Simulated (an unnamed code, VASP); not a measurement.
## Cross-check of TaCr2 (TaCr2 in the C11b ordering) between VASP and the unnamed code

One calculation is typed for both programs; each brings its own data sets. How far apart do they land? The cell is generated by rule, not measured, and may not be a known phase. The two relaxations start from unlike cells of this crystal (the structure described is the unnamed code's start), so only their ends are compared. Other levels of theory on this material are compared in a session of their own.

Method: plane waves, with VASP 6.6.1 beside it; PBE with D3(BJ), in the unnamed code.

The structure was built from a prototype and need not be the compound's stable phase.

**1. Starting point**

The structure is tetragonal, space group I4/mmm (No. 139). Conventional cell: a = 3.009 Å, b = 3.009 Å, c = 9.155 Å, α = 90.00°, β = 90.00°, γ = 90.00°. Nearest to Ta lie 10 Cr at 2.67 to 2.96 Å. Nearest to Cr lie 4 Cr at 2.52 Å and 5 Ta at 2.67 to 2.96 Å. Farther neighbours are not listed.

**2. The unnamed code: relaxation of cell and atoms, PBE with D3(BJ)**

The unnamed code runs on its default PAW (the set named soft_2) files.

The relaxed volume is the usual yardstick between codes: in a stiff, nearly cubic crystal its relative difference is about their pressure difference at one cell divided by the bulk modulus.

input.yaml reads:

```yaml
crystal:
  lattice:
    - [3.0094394533, 0.0, 0.0]
    - [0.0, 3.0094394533, 0.0]
    - [1.5047197267, 1.5047197267, 4.5776882451]
  atoms:
    - { symbol: Ta, position: [0.0, 0.0, 0.0] }
    - { symbol: Cr, position: [0.6763781712, 0.6763781712, 0.6472436575] }
    - { symbol: Cr, position: [0.3236218288, 0.3236218288, 0.3527563425] }
kpoints:
  mp_grid: { grid: [10, 10, 10] }
hamiltonian:
  xc: pbe
  dispersion: d3bj
scf:
  occupations: { method: methfessel_paxton, width: 0.2 }
output:
  forces: true
  stress: true
  eigenvalues: true
relax:
  adjacent_minimum: "off"
  f_tol: 0.001
  max_steps: 60
  cell: { stress_tol: 0.01 }
```

The run is started by

```sh
dft run input.yaml --threads 4 --pin off --max-ram 8192MiB --backend cpu --events-out ev --progress --plain --runs-dir out
```

Numbers of over 12 decimals in the logs are rounded to 6 here.

The program printed:

```text
Engine: dft, aarch64-unknown-linux-gnu
Pseudopotentials: kind: paw
Pseudopotential: Ta, paw, valence charge 13, recommended cutoff 420 eV (normal), Ta.paw
Pseudopotential: Cr, paw, valence charge 14, recommended cutoff 420 eV (normal), Cr.paw
Functional definition: PBE
  parameter kappa = 0.804
  parameter beta = 0.066725
  exchange = pbe_x(kappa = kappa, mu = beta*pi^2/3)
  correlation = pbe_c(beta = beta)
Crystal: 3 atoms, lattice volume = 41.459 Å³
Basis set: ecut = 420 eV, 787 PW (Γ), exchange–correlation on 48×48×72 points (8 copies of the dense FFT grid, shifted against one another)
Bands: 25, of which v1, the nominal top of the filled ones, is band 21 counted from 1 (20 counted from 0)
Symmetry: 16 space group operations
Space group: I4/mmm (ITA 139), of the structure as read, at distance tolerance 3.5e-5 Å
k-points: 102 of 1000
Non-local potential: Ta, projectors of the file, l = 0: 3, l = 1: 2, l = 2: 2, l = 3: 1
Non-local potential: Cr, projectors of the file, l = 0: 3, l = 1: 2, l = 2: 3, l = 3: 1
PAW form: soft (Blöchl's): semilocal exchange-correlation on the pseudo side does not see the compensation charge
PAW one-centre angular grid: Ta, 590 points (default); XC on 64 Gauss nodes
PAW one-centre angular grid: Cr, 590 points (default); XC on 64 Gauss nodes
Initial density: superposition of atomic densities (neutral atoms: chi_scale 0, normalization atom), corrected by the library's trained network
Initial wavefunctions: pseudopotential atomic-orbital guess
Functional: x = pbe(κ = 0.804, μ = 0.219515), c = pbe(β = 0.066725)
SCF iter   1: F=—  HF=-16689.343414 eV  |F-HF|=—  |Δ(HF+E_count)|=         —  Δρ=8.34e-3  dr2=4.71e-2  ethr=1.77e-3  ⟨swp⟩=3.5  Hψ=8129  notcnv=0
preconditioner: auto → Kerker (q_TF=auto, 2.723 Å⁻¹)  [metal: Δε(μ)=0.012 eV  Ē_g=3.467 eV  σ=0.200 eV  W_gap=0.05  n_scr=10 (ndim 8)  ℏωp=23.8 eV  f_vac=0.000  D(μ)=1.46/eV (n_scr^D=10)]
SCF iter   2: F=—  HF=-16689.342167 eV  |F-HF|=—  |Δ(HF+E_count)|=   1.25e-3  S|Δr|=    0.00e0  Δρ=2.66e-3  dr2=4.74e-3  ethr=1.15e-4  ⟨swp⟩=1.1  Hψ=3376  notcnv=0
SCF iter   3: F=—  HF=-16689.341999 eV  |F-HF|=—  |Δ(HF+E_count)|=   1.67e-4  S|Δr|=    0.00e0  Δρ=1.10e-3  dr2=8.94e-4  ethr=1.16e-5  ⟨swp⟩=2.0  Hψ=2875  notcnv=0
SCF iter   4: F=—  HF=-16689.341906 eV  |F-HF|=—  |Δ(HF+E_count)|=   9.30e-5  S|Δr|=    0.00e0  Δρ=3.35e-4  dr2=5.68e-5  ethr=2.18e-6  ⟨swp⟩=2.0  Hψ=3292  notcnv=0
SCF iter   5: F=—  HF=-16689.341900 eV  |F-HF|=—  |Δ(HF+E_count)|=   6.48e-6  S|Δr|=    0.00e0  Δρ=6.10e-5  dr2=1.80e-6  ethr=1.38e-7  ⟨swp⟩=2.0  Hψ=3285  notcnv=0
SCF iter   6: F=—  HF=-16689.341899 eV  |F-HF|=—  |Δ(HF+E_count)|=   3.59e-7  S|Δr|=    0.00e0  Δρ=2.18e-5  dr2=1.60e-7  ethr=4.40e-9  ⟨swp⟩=2.0  Hψ=3405  notcnv=0
SCF iter   7: F=-16689.341899 eV  HF=-16689.341899 eV  |F-HF|=1.64e-9  |Δ(HF+E_count)|=   8.62e-9  S|Δr|=    0.00e0  Δρ=3.06e-6  dr2=3.67e-9  ethr=2.44e-10  ⟨swp⟩=4.0  Hψ=7679  notcnv=0
SCF 1 converged in 7 iterations: F = -16689.341899 eV  dr2 = 3.67e-9
  greatest PAW one-centre occupation: 1.000 electrons in one spin orbital (limit 2), on the Cr atom at site 2 (counted from 0), in its partial waves of l = 0
relax step   1: F+E_penalty+E_count = -16689.34189942 eV  Δ(F+E_penalty+E_count) = +0.000e0 eV  max|allowed force component| = 4.066e-3 eV/Å  Δτ_max = 0.0000 Å  P = -6.621 GPa  Ω = 41.459 Å³  (7 SCF iters, dr2 threshold 1.00e-7 eV, accepted)
[...]
relax step   4: F+E_penalty+E_count = -16689.36730523 eV  Δ(F+E_penalty+E_count) = -1.595e-4 eV  max|allowed force component| = 2.351e-2 eV/Å  Δτ_max = 0.0006 Å  P = -0.108 GPa  Ω = 40.300 Å³  energy of the carried Pulay correction = +5.308e-4 eV  (4 SCF iters, dr2 threshold 3.00e-7 eV, accepted)
[...]
relax step   5: F+E_penalty+E_count = -16689.36734161 eV  Δ(F+E_penalty+E_count) = -3.638e-5 eV  max|allowed force component| = 8.373e-3 eV/Å  Δτ_max = 0.0005 Å  P = -0.016 GPa  Ω = 40.285 Å³  energy of the carried Pulay correction = +5.379e-4 eV  (3 SCF iters, dr2 threshold 1.34e-7 eV, accepted)
[...]
relax step   6: F+E_penalty+E_count = -16689.36734575 eV  Δ(F+E_penalty+E_count) = -4.136e-6 eV  max|allowed force component| = 1.770e-4 eV/Å  Δτ_max = 0.0004 Å  P = -0.002 GPa  Ω = 40.283 Å³  energy of the carried Pulay correction = +5.390e-4 eV  (5 SCF iters, dr2 threshold 4.38e-9 eV, accepted)
[...]
relax step   7: F+E_penalty+E_count = -16689.36684397 eV  Δ(F+E_penalty+E_count) = +5.018e-4 eV  max|allowed force component| = 2.473e-4 eV/Å  Δτ_max = 0.0000 Å  P = -0.008 GPa  Ω = 40.283 Å³  stress off target by 8.96e-3 GPa  SCF on the basis re-selected at this cell (its energy is not comparable with the rows above)  (6 SCF iters)
basis re-selected at this cell: Δ(F+E_penalty+E_count) = +5.018e-4 eV, ΔP = -0.007 GPa vs the last step (what re-selecting the basis moved, of the pressure what is left beyond the Pulay correction that the steps carried, after the strain that the cell walked since its last selection, with what the two solves' SCF thresholds leave and, on support functions, any second-order correction that the steps lacked; it is no measure of the basis error at this ecutwfc). The dense FFT grid was sized anew with the basis: this SCF ran on 20×20×36 points, the steps before it on 24×24×36, so part of this shift can come from that change (see relax.cell in the input reference). [rest of the remark cut]
SCF converged after 6 iterations
Stability not checked: this state was not tested for a lower state beside it, because cold or Methfessel-Paxton smearing, or corrected tetrahedra, fill the levels in a way that the test cannot read (fill_not_monotonic; see scf.lower_state_search)
Free energy (F): -16689.366844 eV
Harris-Foulkes:  -16689.366844 eV  (|F-HF|=3.64e-12)
Internal energy: -16689.369001 eV  (E = F + TS)
E sigma→0 (E₀):  -16689.367383 eV
Entropy (-TS):   0.002157 eV (0.719 meV/atom)
Fermi energy:    19.538924 eV
--- Per-component energies (eV) ---
  E_band       = -372.723052
  E_kinetic    = 1056.158567
  E_local      = -3034.042007  (includes V_loc(G=0)·N_el)
  E_nonlocal   = 173.066080
  E_hartree    = 1294.278650
  E_xc         = -499.727765
  E_vxc        = -562.945699  (∫ρ·V_xc dr)
  E_paw        = -10787.574700  (= ΣΔE_a)
  E_vpaw       = -593.518214  (= ΣTr[D̂ρ^β])
  E_aug_tail   = 0.000907  (compensation charges beyond the density's cutoff)
  E_ewald      = -4889.836002
  E_disp       = -1.692729  (pairwise vdW)
  E_smearing   = 0.002157  (= −TS)
  E_closure    = -0.000000  (closes the sum)
  Σ components = -16689.366844   (vs F -16689.366844, Δ=0.00e0)
--- Forces (eV/Å), atoms counted from 1 ---
  atom   1  Ta    -0.00000000     0.00000000     0.00000000
  atom   2  Cr     0.00000000     0.00000000     0.00024733
  atom   3  Cr    -0.00000000    -0.00000000    -0.00024733
  max |Σ_I F_I| component: 1.73e-18 eV/Å
--- Stress (GPa, compression-positive) ---
       -0.008033      -0.000000      -0.000000
       -0.000000      -0.008033      -0.000000
       -0.000000      -0.000000      -0.008963
  P = ⅓ Tr σ = -0.0083 GPa (-0.083 kbar)
--- Band table (eV; the first three rows and the last of 102) ---
  k-point 0: bands = [... 17 lower, 19.0432, 19.0899, 19.0899, 20.2344, 20.2344, 21.2933, 21.3737, 21.4197]
  k-point 1: bands = [... 17 lower, 19.0654, 19.0867, 19.0867, 20.0988, 20.0988, 21.2450, 21.2913, 21.3827]
  k-point 2: bands = [... 17 lower, 19.0805, 19.0805, 19.1273, 19.8243, 19.8243, 21.0504, 21.1175, 21.2891]
  k-point 101: bands = [... 17 lower, 17.8452, 17.9333, 19.6078, 20.2293, 20.8225, 21.0707, 21.0876, 21.2012]
--- Relaxed structure (6 steps of the walk, 6 accepted, 1 SCFs on fresh bases) ---
  F+E_penalty+E_count = -16689.36684397 eV   max|allowed force component| = 2.473e-4 eV/Å   (the final SCF, on the basis selected at the relaxed cell)
  cell:  # Å, volume = 40.2826 Å³
    - [2.980207, -1.2171068902113928e-18, -1.627568346416256e-11]
    - [-1.217106890204803e-18, 2.980207, -1.6275682257455577e-11]
    - [1.490103, 1.490103, 4.535492]
  atoms:
    - { symbol: Ta, position: [0, 0, 0] }
    - { symbol: Cr, position: [0.676359, 0.676359, 0.647282] }
    - { symbol: Cr, position: [0.323641, 0.323641, 0.352718] }
```

Run time: 9 s. Hardware: 4 threads of Arm Neoverse V2, shared host; peak memory 0.41 GiB.

**3. VASP: relaxation of cell and atoms, PBE with D3(BJ)**

Its own start cell and the same functional, mesh and smearing now go to VASP, with its own data sets.

Lines of VASP's logs that name or quote its potential files are left out.

INCAR reads:

```
SYSTEM = TaCr2
PREC = Accurate
ENCUT = 500
EDIFF = 1E-07
NELM = 120
ISMEAR = 1
SIGMA = 0.2
LREAL = .FALSE.
ALGO = Normal
GGA = PE
IVDW = 12
NBANDS = 23
LASPH = .TRUE.
LORBIT = 11
LWAVE = .FALSE.
LCHARG = .FALSE.
ISIF = 3
IBRION = 2
NSW = 80
EDIFFG = -0.005
GGA_COMPAT = .FALSE.
NELMIN = 4
KPAR = 2
```

POSCAR reads:

```
TaCr2
1.0
    2.9795677897      0.0000000000     -0.0000000032
    0.0000000000      2.9795677897     -0.0000000032
    1.4897843851      1.4897843851      4.5337727528
Ta Cr
1 2
Direct
    0.0000000000      0.0000000000      0.0000000000
    0.6764006376      0.6764006376      0.6471985097
    0.3235992531      0.3235992531      0.3528017088
```

KPOINTS reads:

```
Automatic mesh
0
Gamma
10 10 10
0 0 0
```

The projector-augmented-wave data sets are Ta_pv and Cr_pv (PBE family, release 64).

The run is started by

```sh
mpirun -np 2 vasp_std
```

The program printed:

```text
[banner, memory and clock lines left out]
running    2 mpi-ranks, on    1 nodes
 distrk:  each k-point on    1 cores,    2 groups
 distr:  one band on    1 cores,    1 groups

 POSCAR found type information on POSCAR TaCr
 POSCAR found :  2 types and       3 ions
 LDA part: xc-table for (Slater+PW92), standard interpolation
 POSCAR, INCAR and KPOINTS ok, starting setup
 FFT: planning ... GRIDC
 FFT: planning ... GRID_SOFT
 FFT: planning ... GRID
 WAVECAR not read
 entering main loop
       N       E                     dE             d eps       ncg     rms          rms(c)
DAV:   1     0.366720545894E+03    0.36672E+03   -0.19576E+04  4700   0.171E+03
DAV:   2    -0.172332222393E+02   -0.38395E+03   -0.37531E+03  4853   0.509E+02
DAV:   3    -0.345386083743E+02   -0.17305E+02   -0.16797E+02  6003   0.112E+02
DAV:   4    -0.349107707193E+02   -0.37216E+00   -0.37016E+00  5338   0.157E+01
DAV:   5    -0.349219851302E+02   -0.11214E-01   -0.11212E-01  6048   0.251E+00    0.257E+01
DAV:   6    -0.363815008584E+02   -0.14595E+01   -0.73560E+01  6285   0.691E+01    0.179E+01
DAV:   7    -0.311517820247E+02    0.52297E+01   -0.41250E+01  6401   0.428E+01    0.845E+00
DAV:   8    -0.308058103927E+02    0.34597E+00   -0.23212E+00  5960   0.120E+01    0.238E+00
DAV:   9    -0.307949503942E+02    0.10860E-01   -0.69377E-02  5799   0.207E+00    0.563E-01
DAV:  10    -0.307945079789E+02    0.44242E-03   -0.66902E-03  5472   0.740E-01    0.191E-01
DAV:  11    -0.307944550927E+02    0.52886E-04   -0.83261E-04  6022   0.232E-01    0.483E-02
DAV:  12    -0.307944564534E+02   -0.13607E-05   -0.82604E-05  6935   0.652E-02    0.218E-02
DAV:  13    -0.307944514626E+02    0.49907E-05   -0.11324E-05  5529   0.376E-02    0.426E-03
DAV:  14    -0.307944511451E+02    0.31749E-06   -0.79920E-07  5234   0.730E-03    0.202E-03
DAV:  15    -0.307944508840E+02    0.26115E-06   -0.37095E-08  3034   0.274E-03    0.453E-04
DAV:  16    -0.307944509602E+02   -0.76169E-07   -0.15329E-08  2675   0.131E-03
   1 F= -.32488079E+02 E0= -.32488787E+02  d E =-.324881E+02
[...]
2 F= -.32488074E+02 E0= -.32488775E+02  d E =0.441152E-05
[...]
3 F= -.32488082E+02 E0= -.32488787E+02  d E =-.308757E-05
 curvature:  -0.18 expect dE=-0.113E-05 dE for cont linesearch -0.563E-06
 ZBRENT: interpolating
 opt :   0.2834  next Energy=   -32.488082 (dE=-0.352E-05)
 bond charge predicted
       N       E                     dE             d eps       ncg     rms          rms(c)
DAV:   1    -0.307940554638E+02   -0.18509E-03   -0.11785E-04  4861   0.138E-01    0.225E-02
DAV:   2    -0.307940591324E+02   -0.36686E-05   -0.12425E-04  6372   0.848E-02    0.237E-02
DAV:   3    -0.307940499383E+02    0.91941E-05   -0.60279E-05  6380   0.535E-02    0.478E-03
DAV:   4    -0.307940496605E+02    0.27785E-06   -0.15484E-06  4209   0.110E-02    0.193E-03
DAV:   5    -0.307940496348E+02    0.25689E-07   -0.81775E-08  3011   0.204E-03
   4 F= -.32488082E+02 E0= -.32488788E+02  d E =-.293313E-05
 curvature:  -0.14 expect dE=-0.199E-06 dE for cont linesearch -0.105E-06
 trial: gam=-0.12736 g(F)=  0.507E-06 g(S)=  0.900E-06 ort = 0.340E-05 (trialstep = 0.857E+00)
 search vector abs. value=  0.795E-06
 reached required accuracy - stopping structural energy minimisation
```

From OUTCAR (step 3):

```text
ion  position               nearest neighbor table
   1  0.000  0.000  0.000-   2 2.65   2 2.65   2 2.65   3 2.65   2 2.65   3 2.65   3 2.65   3 2.65
                             3 2.93   2 2.93
   2  0.676  0.676  0.647-   3 2.49   3 2.49   3 2.49   3 2.49   1 2.65   1 2.65   1 2.65   1 2.65
                             1 2.93
   3  0.324  0.324  0.353-   2 2.49   2 2.49   2 2.49   2 2.49   1 2.65   1 2.65   1 2.65   1 2.65
                             1 2.93

  LATTYP: Found a body centered tetragonal cell.
 ALAT       =     2.9795677897
 C/A-ratio  =     3.0432418901

 Subroutine GETGRP returns: Found 16 space group operations
 (whereof 16 operations were pure point group operations)

The static configuration has the point symmetry D_4h.

 Found    102 irreducible k-points:

   k-points           NKPTS =    102   k-points in BZ     NKDIM =    102   number of bands    NBANDS=     23

   dimension x,y,z NGX =    24 NGY =   24 NGZ =   36
   dimension x,y,z NGXF=    48 NGYF=   48 NGZF=   72

   ENCUT  =  500.0 eV  36.75 Ry    6.06 a.u.   5.43  5.43  9.12*2*pi/ulx,y,z

   NELECT =      35.0000    total number of electrons

 k-points in reciprocal lattice and weights: Automatic mesh
   0.00000000  0.00000000  0.00000000       0.001
   0.10000000  0.00000000  0.00000000       0.008
   0.20000000  0.00000000  0.00000000       0.008
   0.30000000  0.00000000  0.00000000       0.008
   0.40000000  0.00000000  0.00000000       0.008
   0.50000000  0.00000000  0.00000000       0.004
   0.10000000  0.10000000 -0.00000000       0.008
   0.20000000  0.10000000  0.00000000       0.016
   0.30000000  0.10000000  0.00000000       0.016
[...]
-0.10000000 -0.10000000  0.40000000       0.004
  -0.00000000 -0.00000000  0.50000000       0.001

 Edisp (eV)   -1.69421

 average (electrostatic) potential at core
       1 -33.2541       2 -67.6475       3 -67.6475

 E-fermi :   8.8193

 k-point     1 :       0.0000    0.0000    0.0000
  band No.  band energies     occupation
    ...
     13       6.0096      2.00000
     14       6.1742      2.00000
     15       8.3175      2.00222
     16       8.3667      2.00625
     17       8.3667      2.00625
     18       9.5040     -0.00001
     19       9.5040     -0.00001
     20      10.5587     -0.00000
     21      10.6426     -0.00000
     22      10.6865     -0.00000
    ...

 k-point     2 :       0.1000    0.0000    0.0000
  band No.  band energies     occupation
    ...
     13       6.1228      2.00000
     14       6.3286      2.00000
     15       8.2466      2.00039
     16       8.3628      2.00579
     17       8.4118      2.01413
     18       9.2945     -0.00396
     19       9.4547     -0.00007
     20       9.9690     -0.00000
     21      10.4887     -0.00000
     22      10.6184     -0.00000
    ...

 k-point     3 :       0.2000    0.0000    0.0000
  band No.  band energies     occupation
    ...
     13       6.2501      2.00000
     14       6.9712      2.00000
     15       8.0022      2.00000
     16       8.2286      2.00024
     17       8.3354      2.00329
     18       9.0958     -0.06479
     19       9.4793     -0.00003
     20       9.5369     -0.00000
     21       9.9289     -0.00000
     22      10.0651     -0.00000
    ...

 Edisp (eV)   -1.69403

  Total      -0.00492    -0.00492     0.00276     0.00000     0.00000     0.00000
  in kB      -0.19578    -0.19578     0.10971     0.00000     0.00000     0.00000
  external pressure =       -0.09 kB  Pullay stress =        0.00 kB

  energy-cutoff  :      500.00
  volume of cell :       40.24
      direct lattice vectors                 reciprocal lattice vectors
     2.979291079 -0.000000000 -0.000000003     0.335650318 -0.000000000 -0.110288372
    -0.000000000  2.979291079 -0.000000003    -0.000000000  0.335650318 -0.110288372
     1.489646030  1.489646030  4.533570992     0.000000000  0.000000000  0.220576671

 POSITION                                       TOTAL-FORCE (eV/Angst)
 -----------------------------------------------------------------------------------
      0.00000      0.00000      0.00000        -0.000000      0.000000     -0.000000
      2.97929      2.97929      2.93408        -0.000000     -0.000000     -0.002293
      1.48965      1.48965      1.59949         0.000000      0.000000      0.002293
 -----------------------------------------------------------------------------------
    total drift:                                0.000000      0.000000     -0.000670

  FREE ENERGIE OF THE ION-ELECTRON SYSTEM (eV)
  ---------------------------------------------------
  free  energy   TOTEN  =       -32.4880815660 eV

  energy  without entropy=      -32.4902009348  energy(sigma->0) =      -32.48878802

 reached required accuracy - stopping structural energy minimisation

 total charge
# of ion       s       p       d       tot
------------------------------------------
    1        0.412   6.232   2.410   9.054
    2        0.420   6.360   4.248  11.028
    3        0.420   6.360   4.248  11.028
--------------------------------------------------
tot          1.252  18.953  10.906  31.110

[... 3 further parts left out ...]
```

CONTCAR:

```
TaCr2
   1.00000000000000
     2.9792910794659639   -0.0000000000000000   -0.0000000032138984
    -0.0000000000000000    2.9792910794659639   -0.0000000032138984
     1.4896460299160881    1.4896460299160881    4.5335709915260445
  Ta              Cr
     1     2
Direct
     0.0000000000000000    0.0000000000000000    0.0000000000000000
     0.6764047611007566    0.6764047611007566    0.6471902626984799
     0.3235951295992397    0.3235951295992397    0.3528099558015186
```

Dispersion corrections of this kind ignore metallic screening and tend to overbind metals.

**4. Comparison**

Known differences besides the potentials themselves: the data sets hold 41 valence electrons in the unnamed code (on its default PAW (the set named soft_2) files) and 35 in VASP; the cutoff is 420 eV in the unnamed code and 500 eV in VASP; the unnamed code adds a Pulay correction to the stress that steers its cell, VASP none. Total energies have different zeros and are not compared.

Compared:

| quantity | unnamed code | VASP | difference |
| --- | --- | --- | --- |
| volume (Å³) | 40.28 | 40.24 | +0.10 % |
| edge a after relaxation, in the typed setting (Å) | 2.980 | 2.979 | +0.03 % |
| edge c after relaxation, in the typed setting (Å) | 5.001 | 4.999 | +0.04 % |

**5. Results**

| Quantity | Value |
| --- | --- |
| difference in volume (relaxation of cell and atoms, PBE with D3(BJ)) | 0.10 % |

What this shows: The difference in volume is 0.10 % (relaxation of cell and atoms, PBE with D3(BJ)), within the 1.2 % picked in this series as the mark of a large difference, as far as the stopping tolerances let one tell. The data sets hold unlike numbers of valence electrons (41 in the unnamed code and 35 in VASP), so part of the differences may come from the potentials. 4 further pairs of this series are not shown here. How closely two codes agree says nothing of how well the functional describes the real material.

[Lines on the potential files, build, host, timing and source positions are cut from VASP's logs without a mark.]

[Logs are printed without paths, hosts, clocks, repeated set-up lines and the standing remarks that a program may print on its own settings, such as how far it seeks lower states.]

[Hosts, paths, dates, database ids (printed as entryN), source tags and the programs' standing remarks are cut or masked in the printed files.]

[VASP runs that did not converge can be left out without a line of their own.]
